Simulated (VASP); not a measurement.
Method: r2SCAN meta-GGA, VASP's PBE PAW potentials (set 64) (plane waves; VASP 6.6.1).

A VASP calculation is set up with these files.

POSCAR:
```
PtSe2
1.0
  1.8597288885  -3.2211451642   0.0000000000
  1.8597288885   3.2211451642   0.0000000000
  0.0000000000   0.0000000000   5.7451140044
Pt Se
1 2
Cart
  0.0000000000   0.0000000000   0.0000000000
  1.8597288885   1.0737172022   1.3114953666
  1.8597288885  -1.0737172022   4.4336186378
```

File KPOINTS:
```
Automatic mesh
0
Gamma
6 6 4
0 0 0
```

### INCAR
```
SYSTEM = PtSe2
PREC = Accurate; ENCUT = 520; LREAL = F
LASPH = T
EDIFF = 1E-6; NELM = 100; ALGO = Normal
LMAXMIX = 6; LMIXTAU = T
ISMEAR = 0; SIGMA = 0.05
METAGGA = R2SCAN
IBRION = 2; NSW = 60; ISIF = 3
EDIFFG = -0.02
LWAVE = F; LCHARG = F
```

POTCAR, in this order: Pt Se (PBE.64 set). Program: vasp_std.

The resulting files:

**OUTCAR**
```
 ion  position               nearest neighbor table
   1  0.000  0.000  0.000-   2 2.52   3 2.52   3 2.52   2 2.52   3 2.52   2 2.52
   2  0.333  0.667  0.228-   1 2.52   1 2.52   1 2.52
   3  0.667  0.333  0.772-   1 2.52   1 2.52   1 2.52
  LATTYP: Found a hexagonal cell.
 ALAT       =     3.7194579857
 C/A-ratio  =     1.5446105391
 Subroutine PRICEL returns:
 Original cell was already a primitive cell.
 Subroutine GETGRP returns: Found 12 space group operations
The static configuration has the point symmetry D_3d.
The dynamic configuration has the point symmetry D_3d.
 Subroutine INISYM returns: Found 12 space group operations
 Subroutine IBZKPT returns following result:
 Found     24 irreducible k-points:

 Following reciprocal coordinates:
            Coordinates               Weight
  0.000000  0.000000  0.000000      1.000000
  0.166667  0.000000  0.000000      6.000000
  0.333333  0.000000  0.000000      6.000000
  0.500000  0.000000  0.000000      3.000000
  0.166667  0.166667  0.000000      6.000000
  0.333333  0.166667  0.000000     12.000000
  0.333333  0.333333  0.000000      2.000000
...
```

File OSZICAR:
```
       N       E                     dE             d eps       ncg     rms          rms(c)
DAV:   1     0.457196486041E+02    0.45720E+02   -0.10096E+04   728   0.130E+03
DAV:   2    -0.824240254366E+02   -0.12814E+03   -0.12509E+03   944   0.236E+02
DAV:   3    -0.876003398899E+02   -0.51763E+01   -0.51571E+01   839   0.516E+01
DAV:   4    -0.876448434981E+02   -0.44504E-01   -0.44496E-01   902   0.520E+00
DAV:   5    -0.876454828279E+02   -0.63933E-03   -0.63932E-03   895   0.569E-01    0.132E+01
DAV:   6    -0.831595597658E+02    0.44859E+01   -0.83313E+00   783   0.301E+01    0.862E+00
DAV:   7    -0.812765251132E+02    0.18830E+01   -0.13150E+00   734   0.132E+01    0.440E+00
DAV:   8    -0.814246395927E+02   -0.14811E+00   -0.41851E-01   769   0.474E+00    0.110E+00
DAV:   9    -0.814706051599E+02   -0.45966E-01   -0.78109E-02   748   0.311E+00    0.240E-01
DAV:  10    -0.814938718380E+02   -0.23267E-01   -0.31900E-02   755   0.171E+00    0.161E-01
DAV:  11    -0.814919256525E+02    0.19462E-02   -0.72123E-03   741   0.106E+00    0.128E-01
DAV:  12    -0.814941988599E+02   -0.22732E-02   -0.61921E-03   748   0.972E-01    0.786E-02
DAV:  13    -0.814964878034E+02   -0.22889E-02   -0.77481E-04   846   0.331E-01    0.254E-02
DAV:  14    -0.814966514566E+02   -0.16365E-03   -0.14843E-04   748   0.145E-01    0.100E-02
DAV:  15    -0.814967362612E+02   -0.84805E-04   -0.56867E-05   769   0.831E-02    0.304E-03
DAV:  16    -0.814967360163E+02    0.24494E-06   -0.35702E-06   866   0.197E-02
   1 F= -.81496736E+02 E0= -.81496736E+02  d E =-.814967E+02
```

OUTCAR:
```
------------------------ aborting loop because EDIFF is reached ----------------------------------------
  FORCE on cell =-STRESS in cart. coord.  units (eV):
  Direction    XX          YY          ZZ          XY          YZ          ZX
  --------------------------------------------------------------------------------------
  Total        0.0460806      0.0460806     -0.0055617     -0.0000000      0.0000000      0.0000000
  in kB        1.0726062      1.0726064     -0.1294582     -0.0000000      0.0000000      0.0000000
  external PRESSURE =       0.6719182 kB  Pullay stress =       0.0000000 kB
  volume of cell :       68.83
      direct lattice vectors                 reciprocal lattice vectors
     1.859728889 -3.221145164  0.000000000     0.268856393 -0.155224299  0.000000000
     1.859728889  3.221145164  0.000000000     0.268856393  0.155224299  0.000000000
     0.000000000  0.000000000  5.745114004     0.000000000  0.000000000  0.174060950
 POSITION                                       TOTAL-FORCE (eV/Angst)
 -----------------------------------------------------------------------------------
      0.00000      0.00000      0.00000         0.000000      0.000000      0.000000
      1.85973      1.07372      1.31150        -0.000000      0.000000     -0.016811
      1.85973     -1.07372      4.43362         0.000000     -0.000000      0.016811
 -----------------------------------------------------------------------------------
    total drift:                                0.000000     -0.000000      0.000000
  FREE ENERGIE OF THE ION-ELECTRON SYSTEM (eV)
  ---------------------------------------------------
  free  energy   TOTEN  =       -81.4967360163 eV

  energy  without entropy=      -81.4967360163  energy(sigma->0) =      -81.49673602

 reached required accuracy - stopping structural energy minimisation
```
(Selected blocks of OUTCAR.)

**OUTCAR**
```
 val. band max:        4.4977828912   @ k =   0.0000   0.0000   0.0000

 cond. band min:       5.2676356733   @ k =   0.3333   0.3333   0.0000


 Fermi energy:         4.7460512790

 k-point     1 :       0.0000    0.0000    0.0000
  band No.  band energies     occupation
      1     -10.8707      2.00000
      2      -8.6861      2.00000
      3      -1.9659      2.00000
      4      -1.4914      2.00000
      5      -1.4914      2.00000
      6       0.8134      2.00000
      7       0.8134      2.00000
      8       2.2293      2.00000
      9       3.8324      2.00000
     10       3.8324      2.00000
     11       4.4978      2.00000
     12       6.7877      0.00000
     13       6.7877      0.00000
     14       9.2854      0.00000
     15       9.6177      0.00000

 k-point     2 :       0.1667    0.0000    0.0000
  band No.  band energies     occupation
      1     -10.5654      2.00000
      2      -8.7434      2.00000
      3      -1.6427      2.00000
      4      -1.3896      2.00000
      5      -1.3110      2.00000
      6       0.3378      2.00000
      7       0.6348      2.00000
      8       1.7175      2.00000
      9       3.2424      2.00000
     10       3.6730      2.00000
     11       4.3224      2.00000
     12       5.9290      0.00000
     13       6.6274      0.00000
     14      10.5151      0.00000
     15      10.8034      0.00000

 k-point     3 :       0.3333    0.0000    0.0000
  band No.  band energies     occupation
      1      -9.8161      2.00000
      2      -8.8859      2.00000
      3      -1.7016      2.00000
      4      -1.0288      2.00000
      5      -0.7485      2.00000
      6      -0.4942      2.00000
      7       0.6794      2.00000
      8       1.3388      2.00000
      9       2.3468      2.00000
     10       2.7951      2.00000
     11       2.9949      2.00000
     12       6.0086      0.00000
     13       6.7859      0.00000
     14       9.6030      0.00000
     15      11.5357      0.00000
...
```

Unless said otherwise, spin-orbit coupling is left out, though it shifts the bands of the heavy elements here.

The compound is PtSe2 in the 1T layered structure. It was relaxed first, which changed the volume by +12 %, nearly all of it along c (5.08 to 5.75 Å): no dispersion correction is used, so the layers are bound too weakly. The band edges printed are the extremes on the 6 × 6 × 4 mesh only; the true ones can lie between its points, so the gap they give is too wide. Real bulk PtSe2 is a semimetal, and this gap shouldn't be taken as its own. The start is the result of an earlier pass.
